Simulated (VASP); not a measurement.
# Li3In (Fm-3m) in VASP: a series of runs

Li3In is run at these levels: PBEsol; tasks: single point.

All numbers are computed with VASP 6.6.1; they aren't measurements. Logs are shortened: lines on timing, memory, paths and dates and some standing lists are left out, and cuts for length are marked.

## 1. The cell of the first run

The structure is cubic, space group Fm-3m (No. 225). The conventional cell has a = 5.305 Å, b = 5.305 Å, c = 5.305 Å, α = 90.00°, β = 90.00°, γ = 90.00°. In (site symmetry m-3m) has 14 Li at 2.30 to 2.65 Å within 3.0 Å. Within 3.0 Å of Li (site symmetry m-3m) lie 8 Li at 2.30 Å and 6 In at 2.65 Å. Within 3.0 Å of Li (site symmetry -43m) lie 4 In at 2.30 Å and 10 Li at 2.30 to 2.65 Å.

## 2. Single point, PBEsol

File INCAR:

```
SYSTEM = Li3In
PREC     = Accurate       ! precision mode
ENCUT    = 750            ! plane-wave cutoff, eV
EDIFF    = 1E-6           ! SCF threshold, eV
ISMEAR   = 1              ! smearing method
SIGMA    = 0.1            ! smearing width, eV
LREAL    = .FALSE.        ! projectors in reciprocal space
LASPH    = .TRUE.         ! aspherical terms in the spheres
NELM     = 120            ! most SCF steps
ALGO     = Normal         ! electronic algorithm
ISIF     = 2              ! what is computed and relaxed
LWAVE    = .FALSE.        ! write WAVECAR
LCHARG   = .FALSE.        ! write CHGCAR
GGA      = PS             ! functional
NBANDS   = 19             ! bands
GGA_COMPAT= .FALSE.
```

File KPOINTS:

```
Automatic mesh
0
G
  6 6 6
  0 0 0
```

File POSCAR:

```
Li3In
1.0
    0.0000000000      2.6527206085      2.6527206085
    2.6527206085      0.0000000000      2.6527206085
    2.6527206085      2.6527206085      0.0000000000
In Li
1 3
Direct
    0.0000000000      0.0000000000      0.0000000000
    0.5000000000      0.5000000000      0.5000000000
    0.2500000000      0.2500000000      0.2500000000
    0.7500000000      0.7500000000      0.7500000000
```

Potentials or basis: VASP PAW PBE potentials, release 64 (In_d, Li_sv).

Launch:

```bash
> cat potpaw_PBE.64/In_d/POTCAR potpaw_PBE.64/Li_sv/POTCAR > POTCAR
> mpirun -np 1 vasp_std > vasp.out
```

OUTCAR:

```text
SYSTEM = Li3In
   PREC = Accurate
   ENCUT = 750
   EDIFF = 1E-6
   ISMEAR = 1
   LREAL = .FALSE.
   LASPH = .TRUE.
   NELM = 120
   ISIF = 2
   GGA = PS

 ion  position               nearest neighbor table
   1  0.000  0.000  0.000-   4 2.30   4 2.30   4 2.30   3 2.30   4 2.30   3 2.30   3 2.30   3 2.30
                             2 2.65   2 2.65   2 2.65   2 2.65   2 2.65   2 2.65
   2  0.500  0.500  0.500-   3 2.30   3 2.30   3 2.30   3 2.30   4 2.30   4 2.30   4 2.30   4 2.30
                             1 2.65   1 2.65   1 2.65   1 2.65   1 2.65   1 2.65
   3  0.250  0.250  0.250-   1 2.30   1 2.30   1 2.30   1 2.30   2 2.30   2 2.30   2 2.30   2 2.30

   4  0.750  0.750  0.750-   2 2.30   2 2.30   2 2.30   1 2.30   2 2.30   1 2.30   1 2.30   1 2.30

  LATTYP: Found a face centered cubic cell.
 ALAT       =     5.3054412170

  Lattice vectors:

 A1 = (   0.0000000000,   2.6527206085,   2.6527206085)
 A2 = (   2.6527206085,   0.0000000000,   2.6527206085)
 A3 = (   2.6527206085,   2.6527206085,   0.0000000000)

Analysis of symmetry for initial positions (statically):
=====================================================================
 Subroutine PRICEL returns:
 Original cell was already a primitive cell.

 Routine SETGRP: Setting up the symmetry group for a
 face centered cubic supercell.

 Subroutine GETGRP returns: Found 48 space group operations
 (whereof 48 operations were pure point group operations)
 out of a pool of 48 trial point group operations.

The static configuration has the point symmetry O_h .

Analysis of symmetry for dynamics (positions and initial velocities):
=====================================================================
 Subroutine PRICEL returns:
 Original cell was already a primitive cell.

 Routine SETGRP: Setting up the symmetry group for a
 face centered cubic supercell.

 Subroutine GETGRP returns: Found 48 space group operations
 (whereof 48 operations were pure point group operations)
 out of a pool of 48 trial point group operations.

The dynamic configuration has the point symmetry O_h .

 Subroutine INISYM returns: Found 48 space group operations
 (whereof 48 operations are pure point group operations),
 and found     1 'primitive' translations

----------------------------------------------------------------------------------------

                                     Primitive cell

  volume of cell :      37.3340

  direct lattice vectors                    reciprocal lattice vectors
     0.000000000  2.652720609  2.652720609    -0.188485737  0.188485737  0.188485737
     2.652720609  0.000000000  2.652720609     0.188485737 -0.188485737  0.188485737
     2.652720609  2.652720609  0.000000000     0.188485737  0.188485737 -0.188485737

  length of vectors
     3.751513462  3.751513462  3.751513462     0.326466874  0.326466874  0.326466874

  position of ions in fractional coordinates (direct lattice)
     0.000000000  0.000000000  0.000000000
     0.500000000  0.500000000  0.500000000
     0.250000000  0.250000000  0.250000000
     0.750000000  0.750000000  0.750000000

  ion indices of the primitive-cell ions
   primitive index   ion index
                 1           1
                 2           2
                 3           3
                 4           4

----------------------------------------------------------------------------------------

 KPOINTS: Automatic mesh

Automatic generation of k-mesh.
 Grid dimensions read from file:
 generate k-points for:    6    6    6

 Generating k-lattice:

  Cartesian coordinates                     Fractional coordinates (reciprocal lattice)
    -0.031414290  0.031414290  0.031414290     0.166666667  0.000000000  0.000000000
     0.031414290 -0.031414290  0.031414290     0.000000000  0.166666667  0.000000000
     0.031414290  0.031414290 -0.031414290     0.000000000  0.000000000  0.166666667

  Length of vectors
     0.054411146  0.054411146  0.054411146

  Shift w.r.t. Gamma in fractional coordinates (k-lattice)
     0.000000000  0.000000000  0.000000000

 Subroutine IBZKPT returns following result:
 ===========================================

 Found     16 irreducible k-points:

 Following reciprocal coordinates:
            Coordinates               Weight
  0.000000  0.000000  0.000000      1.000000
  0.166667  0.000000  0.000000      8.000000
  0.333333  0.000000  0.000000      8.000000
  0.500000  0.000000  0.000000      4.000000
  0.166667  0.166667  0.000000      6.000000
  0.333333  0.166667  0.000000     24.000000
[... 8 lines left out ...]
 -0.333333  0.333333  0.166667     24.000000
 -0.333333  0.500000  0.166667     12.000000
   k-points           NKPTS =     16   k-points in BZ     NKDIM =     16   number of bands    NBANDS=     19
   number of dos      NEDOS =    301   number of ions     NIONS =      4
   total plane-waves  NPLWV =  46656
   dimension x,y,z NGX =    36 NGY =   36 NGZ =   36
   dimension x,y,z NGXF=    72 NGYF=   72 NGZF=   72
   ions per type =               1   3
   NGX,Y,Z   is equivalent  to a cutoff of  15.95, 15.95, 15.95 a.u.
   NGXF,Y,Z  is equivalent  to a cutoff of  31.91, 31.91, 31.91 a.u.
 SYSTEM =  Li3In
   PREC   = accura    normal or accurate (medium, high low for compatibility)
   ISTART =      0    job   : 0-new  1-cont  2-samecut
   ICHARG =      2    charge: 1-file 2-atom 10-const
   ISPIN  =      1    spin polarized calculation?
   LNONCOLLINEAR =      F non collinear calculations
   LSORBIT =      F    spin-orbit coupling
   LASPH  =      T    aspherical Exc in radial PAW
   ENCUT  =  750.0 eV  55.12 Ry    7.42 a.u.   8.38  8.38  8.38*2*pi/ulx,y,z
   NELM   =    120;   NELMIN=  2; NELMDL= -5     # of ELM steps
   EDIFF  = 0.1E-05   stopping-criterion for ELM
   LREAL  =      F    real-space projection
   EDIFFG = 0.1E-04   stopping-criterion for IOM
   NSW    =      0    number of steps for IOM
   IBRION =     -1    ionic relax: 0-MD 1-quasi-New 2-CG
   NFREE  =      0    steps in history (QN), initial steepest desc. (CG)
   ISIF   =      2    stress and relaxation
   ISYM   =      2    0-nonsym 1-usesym 2-fastsym
   POTIM  = 0.5000    time-step for ionic-motion
   TEBEG  =    0.0;   TEEND  =   0.0 temperature during run
   PSTRESS=    0.0 pullay stress
   NELECT =      22.0000    total number of electrons
   NUPDOWN=      -1.0000    fix difference up-down
   EMIN   =  10.00;   EMAX   =-10.00  energy-range for DOS
   EFERMI =   0.00;   METHOD = LEGACY
   ISMEAR =     1;   SIGMA  =   0.10  broadening in eV -4-tet -1-fermi 0-gaus
   EFERMI_NEDOS =   21; number of points for ismear=-14 and -15
   IALGO  =     38    algorithm
   IMIX   =      4    mixing-type and parameters
     AMIX     =   0.40;   BMIX     =  1.00
     AMIX_MAG =   1.60;   BMIX_MAG =  1.00
  volume/ion in A,a.u.               =       9.33        62.99
  Fermi-wavevector in a.u.,A,eV,Ry     =   1.372506  2.593660 25.630279  1.883772
  Thomas-Fermi vector in A             =   2.498107
   LORBIT       =      0    0 simple, 1 ext, 2 COOP (PROOUT), +10 PAW based schemes
   GGA     = PS    functional components
   LHFCALC =     F    Hartree Fock is set to
   AEXX    =    0.0000 exact exchange contribution
   IVDW    =     0    specifies the selected vdW correction
   LEPSILON=     F    determine dielectric tensor
   LRPA    =     F    only Hartree local field effects (RPA)
 non-spin polarized calculation
 Methfessel and Paxton  Order N= 1 SIGMA  =   0.10
  energy-cutoff  :      750.00
  volume of cell :       37.33
 maximum number of plane-waves:      1807
 NGX is ok and might be reduce to    36
   NGX = 17   NGY = 17   NGZ = 17

 number of electron      22.0000001 magnetization

 Free energy of the ion-electron system (eV)
  ---------------------------------------------------
  ext. energy  EPLUGINS =         0.00000000
  ---------------------------------------------------
  free energy    TOTEN  =        -6.17739876 eV

  energy without entropy =       -6.17598606  energy(sigma->0) =       -6.17692786

 E-fermi :   8.7811     XC(G=0): -11.3653

 val. band max:        8.7072168219   @ k =  -0.1667   0.1667   0.0000
 cond. band min:       8.7905029539   @ k =   0.5000   0.3333   0.1667
 fundamental gap:      0.0832861320
 Fermi energy:         8.7810823064

 k-point     1 :       0.0000    0.0000    0.0000
  band No.  band energies     occupation
      1     -36.2438      2.00000
      2     -35.9999      2.00000
      3     -35.8515      2.00000
      4      -6.0598      2.00000
      5      -6.0598      2.00000
      6      -6.0598      2.00000
[... 11 lines left out ...]
     18      16.3762      0.00000
     19      20.8307      0.00000

 k-point     2 :       0.1667    0.0000    0.0000
  band No.  band energies     occupation
      1     -36.2206      2.00000
      2     -36.0077      2.00000
      3     -35.8653      2.00000
      4      -6.0339      2.00000
      5      -6.0339      2.00000
      6      -6.0274      2.00000
[... 11 lines left out ...]
     18      16.8483      0.00000
     19      22.9904      0.00000

 k-point     3 :       0.3333    0.0000    0.0000
  band No.  band energies     occupation
      1     -36.1626      2.00000
      2     -36.0308      2.00000
      3     -35.8972      2.00000
      4      -6.0113      2.00000
      5      -6.0113      2.00000
      6      -5.9616      2.00000
[... 11 lines left out ...]
     18      18.6371      0.00000
     19      24.4849      0.00000

 k-point     4 :       0.5000    0.0000    0.0000
  band No.  band energies     occupation
      1     -36.1138      2.00000
      2     -36.0597      2.00000
      3     -35.9157      2.00000
      4      -6.0147      2.00000
      5      -6.0147      2.00000
      6      -5.9281      2.00000
[... 11 lines left out ...]
     18      21.6128      0.00000
     19      22.8420      0.00000

 k-point     5 :       0.1667    0.1667    0.0000
  band No.  band energies     occupation
      1     -36.2130      2.00000
      2     -36.0097      2.00000
      3     -35.8705      2.00000
      4      -6.0433      2.00000
      5      -6.0065      2.00000
      6      -6.0065      2.00000
[... 11 lines left out ...]
     18      17.6952      0.00000
     19      21.1724      0.00000
[... 158 lines left out ...]
      2     -36.0390      2.00000
      3     -35.9746      2.00000
      4      -5.9947      2.00000
      5      -5.9898      2.00000
      6      -5.8304      2.00000
[... 11 lines left out ...]
     18      22.3255      0.00000
     19      23.0988      0.00000

 k-point    14 :       0.5000    0.3333    0.1667
  band No.  band energies     occupation
      1     -36.1189      2.00000
      2     -36.0383      2.00000
      3     -35.9318      2.00000
      4      -5.9683      2.00000
      5      -5.9644      2.00000
      6      -5.9039      2.00000
[... 11 lines left out ...]
     18      22.4879      0.00000
     19      22.8300      0.00000

 k-point    15 :      -0.3333    0.3333    0.1667
  band No.  band energies     occupation
      1     -36.0763      2.00000
      2     -36.0573      2.00000
      3     -35.9543      2.00000
      4      -5.9713      2.00000
      5      -5.9321      2.00000
      6      -5.8717      2.00000
[... 11 lines left out ...]
     18      21.7525      0.00000
     19      24.2317      0.00000

 k-point    16 :      -0.3333    0.5000    0.1667
  band No.  band energies     occupation
      1     -36.0653      2.00000
      2     -36.0478      2.00000
      3     -35.9745      2.00000
      4      -5.9556      2.00000
      5      -5.9532      2.00000
      6      -5.8735      2.00000
[... 11 lines left out ...]
     18      23.0541      0.00000
     19      23.7079      0.00000

------------------------ aborting loop because EDIFF is reached ----------------------------------------

  FORCE on cell =-STRESS in cart. coord.  units (eV):
  Direction    XX          YY          ZZ          XY          YZ          ZX
  --------------------------------------------------------------------------------------
  -------------------------------------------------------------------------------------
  Total       13.9705539     13.9705539     13.9705539      0.0000000      0.0000000     -0.0000000
  in kB      599.5420908    599.5420908    599.5420908      0.0000000      0.0000000     -0.0000000
  external PRESSURE =     599.5420908 kB  Pullay stress =       0.0000000 kB

 VOLUME and BASIS-vectors are now :
 -----------------------------------------------------------------------------
  energy-cutoff  :      750.00
  volume of cell :       37.33
      direct lattice vectors                 reciprocal lattice vectors
     0.000000000  2.652720609  2.652720609    -0.188485737  0.188485737  0.188485737
     2.652720609  0.000000000  2.652720609     0.188485737 -0.188485737  0.188485737
     2.652720609  2.652720609  0.000000000     0.188485737  0.188485737 -0.188485737

 POSITION                                       TOTAL-FORCE (eV/Angst)
 -----------------------------------------------------------------------------------
      0.00000      0.00000      0.00000         0.000000     -0.000000     -0.000000
      2.65272      2.65272      2.65272         0.000000     -0.000000     -0.000000
      1.32636      1.32636      1.32636         0.000000      0.000000      0.000000
      3.97908      3.97908      3.97908        -0.000000      0.000000      0.000000
 -----------------------------------------------------------------------------------
    total drift:                               -0.000000      0.000000      0.000000

  FREE ENERGIE OF THE ION-ELECTRON SYSTEM (eV)
  ---------------------------------------------------
  free  energy   TOTEN  =        -6.1773987639 eV

  energy  without entropy=       -6.1759860552  energy(sigma->0) =       -6.17692786
```

Wall time 11 s (1 thread of Intel Xeon 6975P-C (Granite Rapids), shared host); peak memory 0.2 GiB.

What came out:

```
Free energy            : -6.1774 eV
Pressure               : 60.0 GPa
Band gap on the k mesh : zero (bands 11 and 12 overlap by 5.65 eV)
```

Caveat: the cell stands under pressure; the PAW data sets were made with another functional, which shifts forces and pressure a little; spin-orbit coupling is left out, which moves the levels of the heavy elements.

## 3. Single point, PBEsol

This run uses another cell than the first one, of 10.42 Å³/atom.

File INCAR:

```
  PREC = Accurate
  ENCUT = 750
  EDIFF = 1E-6
  ISMEAR = 1
  SIGMA = 0.1
  LREAL = False
  LASPH = True
  NELM = 120
  ALGO = Normal
  ISIF = 2
  LWAVE = False
  LCHARG = False
  GGA = PS
  NBANDS = 19
  GGA_COMPAT = False
```

File KPOINTS:

```
Automatic mesh
0
Gamma
  6 6 6
```

File POSCAR:

```
Li3In
1.0
    0.0000000000      2.7521918784      2.7521918784
    2.7521918784      0.0000000000      2.7521918784
    2.7521918784      2.7521918784      0.0000000000
In Li
1 3
Direct
    0.0000000000      0.0000000000      0.0000000000
    0.5000000000      0.5000000000      0.5000000000
    0.2500000000      0.2500000000      0.2500000000
    0.7500000000      0.7500000000      0.7500000000
```

Potentials or basis: VASP PAW PBE potentials, release 64 (In_d, Li_sv).

Launch:

```bash
> cat potpaw_PBE.64/In_d/POTCAR potpaw_PBE.64/Li_sv/POTCAR > POTCAR
> mpirun -np 1 vasp_std > vasp.out
```

Run time: 14 s. Hardware: 1 thread of Intel Xeon 6975P-C (Granite Rapids), shared host; peak memory 0.2 GiB.

Results (log left out):

| Property | Result |
| --- | --- |
| Free energy | -7.5265 eV |
| Pressure | 39.9 GPa |
| Band gap on the k mesh | zero (bands 11 and 12 overlap by 5.23 eV) |

Levels at points of the mesh, in eV from the Fermi level:
| k point | band 9 | band 10 | band 11 | band 12 | band 13 | band 14 |
| --- | --- | --- | --- | --- | --- | --- |
| (0.00, 0.00, 0.00) | -8.17 | 3.39 | 3.39 | 3.39 | 4.73 | 4.73 |
| (0.50, 0.00, 0.00) | -6.47 | -3.70 | 1.85 | 1.85 | 3.49 | 3.49 |
| (0.50, 0.50, 0.00) | -5.55 | -2.87 | -1.63 | -1.63 | 3.74 | 6.15 |

Caveat: the cell stands under pressure; the PAW data sets were made with another functional, which shifts forces and pressure a little; spin-orbit coupling is left out, which moves the levels of the heavy elements.
